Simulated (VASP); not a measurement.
All values below come from PBE GGA with D3 dispersion (zero damping), VASP's PBE PAW potentials (set 64) (plane waves; VASP).

The input files of a VASP run:

POSCAR:
```
AlB2
1.0
  1.4670932583  -2.5410796136   0.0000000000
  1.4670932583   2.5410796136   0.0000000000
  0.0000000000   0.0000000000   3.2056304991
Al B
1 2
direct
  0.0000000000   0.0000000000   1.0000000000
  0.3333330000   0.6666670000   0.5000000000
  0.6666670000   0.3333330000   0.5000000000
```

File KPOINTS:
```
Automatic mesh
0
G
 12 12 9
```

### INCAR
```
! general
SYSTEM  =  AlB2
PREC    =  Accurate
ENCUT   =  520   ! plane-wave cut-off (eV)
LREAL   =  F
LASPH   =  T   ! aspherical one-centre terms

! electronic loop
EDIFF   =  1E-7
NELM    =  100   ! most electronic steps
ALGO    =  Normal   ! blocked Davidson

! smearing
ISMEAR  =  1   ! Methfessel-Paxton
SIGMA   =  0.1   ! width (eV)

! functional
GGA     =  PE   ! PBE
IVDW    =  11   ! D3, zero damping

! ions
IBRION  =  2   ! conjugate gradients
NSW     =  30   ! most ionic steps
ISIF    =  4   ! ions and shape, fixed volume
EDIFFG  =  -0.01

! output
LWAVE   =  F
LCHARG  =  F
```

POTCAR, in this order: Al B (PBE.64 set). Program: vasp_std.

What will the output report for the number of irreducible k-points (NKPTS), largest plane-wave count, number of space-group operations, FFT grid (NGX, NGY, NGZ)?

| Item | Result |
|---|---|
| number of irreducible k-points (NKPTS) | 95 |
| largest plane-wave count | 666 |
| number of space-group operations | 24 |
| FFT grid (NGX, NGY, NGZ) | 24 × 24 × 24 |

The compound is AlB2 in the AlB2 type structure. This cell is one point of a volume scan, at 0.94 of the reference volume. Symmetry was kept, so distortions that lower it aren't found. The electron count is odd and the run is not spin-polarised, which forces a metal.
